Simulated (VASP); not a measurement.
These are PBEsol GGA, VASP's PBE PAW potentials (set 64) (plane waves; VASP 6.6.1) values and carry that method's errors.

Gaps are without spin-orbit coupling.

* **volume per atom**: 24.64 Å³/atom
* **band gap (over mesh and band path)**: 0.95 eV
* **smallest direct gap (over mesh and band path)**: 0.95 eV

Problem. Which relaxed crystal gives these values?
A) BaS, Fm-3m (225)
B) GaSe, R3m (160)
C) Mg3ZnO4, Pm-3m (221)
D) SiO2, P4_2/mnm (136)

Solution. B, GaSe, R3m (160)
